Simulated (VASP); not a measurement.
Calculation: rev-vdW-DF2, VASP's PBE PAW potentials (set 64) (plane waves; VASP 6.6.1).

VASP ran on this input.

**INCAR**
```
SYSTEM = ZrN
PREC = Accurate; ENCUT = 520; LREAL = F
LASPH = T
EDIFF = 1E-7; NELM = 100; ALGO = Normal
LMAXMIX = 4
ISMEAR = -5
GGA = MK; LUSE_VDW = T; AGGAC = 0.0
PARAM1 = 0.1234568; PARAM2 = 0.7114; ZAB_VDW = -1.8867
ISIF = 2
LWAVE = F; LCHARG = T; LORBIT = 11
NEDOS = 601
```

File POSCAR:
```
ZrN
1
    0.0000000000     2.2900000000     2.2900000000
    2.2900000000     0.0000000000     2.2900000000
    2.2900000000     2.2900000000     0.0000000000
Zr N
1 1
Direct
  0.0000000000   0.0000000000   0.0000000000
  0.5000000000   0.5000000000   0.5000000000
```

File KPOINTS:
```
kpoints
0
G
  15 15 15
0 0 0
```

POTCAR, in this order: Zr_sv N (PBE.64 set). Program: vasp_std.

The run wrote:

File OSZICAR:
```
       N       E                     dE             d eps       ncg     rms          rms(c)
DAV:   1     0.133568198157E+03    0.13357E+03   -0.96020E+03  2880   0.141E+03
DAV:   2    -0.134175605293E+02   -0.14699E+03   -0.13935E+03  3380   0.372E+02
DAV:   3    -0.204624690761E+02   -0.70449E+01   -0.69738E+01  3968   0.779E+01
DAV:   4    -0.207507733063E+02   -0.28830E+00   -0.28800E+00  3920   0.145E+01
DAV:   5    -0.207562647520E+02   -0.54914E-02   -0.54894E-02  3920   0.186E+00    0.224E+01
DAV:   6    -0.173250884462E+02    0.34312E+01   -0.18080E+01  3552   0.339E+01    0.941E+00
DAV:   7    -0.172526418142E+02    0.72447E-01   -0.12365E+00  3776   0.885E+00    0.653E+00
DAV:   8    -0.172369404640E+02    0.15701E-01   -0.22616E-01  3340   0.429E+00    0.113E+00
DAV:   9    -0.172298842171E+02    0.70562E-02   -0.61709E-02  3768   0.160E+00    0.445E-01
DAV:  10    -0.172295486536E+02    0.33556E-03   -0.45018E-03  3332   0.757E-01    0.238E-01
DAV:  11    -0.172295286766E+02    0.19977E-04   -0.33622E-04  3284   0.216E-01    0.379E-02
DAV:  12    -0.172295250362E+02    0.36404E-05   -0.80778E-06  4044   0.282E-02    0.645E-03
DAV:  13    -0.172295253090E+02   -0.27286E-06   -0.67137E-07  3404   0.826E-03    0.152E-03
DAV:  14    -0.172295253436E+02   -0.34606E-07   -0.51241E-08  1912   0.214E-03
   1 F= -.17229525E+02 E0= -.17229525E+02  d E =0.000000E+00
```

OUTCAR:
```
------------------------ aborting loop because EDIFF is reached ----------------------------------------
  FORCE on cell =-STRESS in cart. coord.  units (eV):
  Direction    XX          YY          ZZ          XY          YZ          ZX
  --------------------------------------------------------------------------------------
  Total       -0.0084083     -0.0084083     -0.0084083     -0.0000000     -0.0000000      0.0000000
  in kB       -0.5608936     -0.5608936     -0.5608936     -0.0000000     -0.0000000      0.0000000
  external PRESSURE =      -0.5608936 kB  Pullay stress =       0.0000000 kB
  volume of cell :       24.02
      direct lattice vectors                 reciprocal lattice vectors
     0.000000000  2.290000000  2.290000000    -0.218340611  0.218340611  0.218340611
     2.290000000  0.000000000  2.290000000     0.218340611 -0.218340611  0.218340611
     2.290000000  2.290000000  0.000000000     0.218340611  0.218340611 -0.218340611
  FREE ENERGIE OF THE ION-ELECTRON SYSTEM (eV)
  ---------------------------------------------------
  free  energy   TOTEN  =       -17.2295253436 eV

  energy  without entropy=      -17.2295253436  energy(sigma->0) =      -17.22952534

 total charge

# of ion       s       p       d       tot
------------------------------------------
    1        2.161   6.029   1.682   9.872
    2        1.238   2.485   0.000   3.724
--------------------------------------------------
tot          3.400   8.514   1.682  13.596
```
(Selected blocks of OUTCAR.)

For a metal the tetrahedron method with Blöchl corrections gives inexact stress and forces.

The compound is ZrN in the rock salt structure. The cell was not relaxed at this level. The electron count is odd and the run is not spin-polarised, which forces a metal.
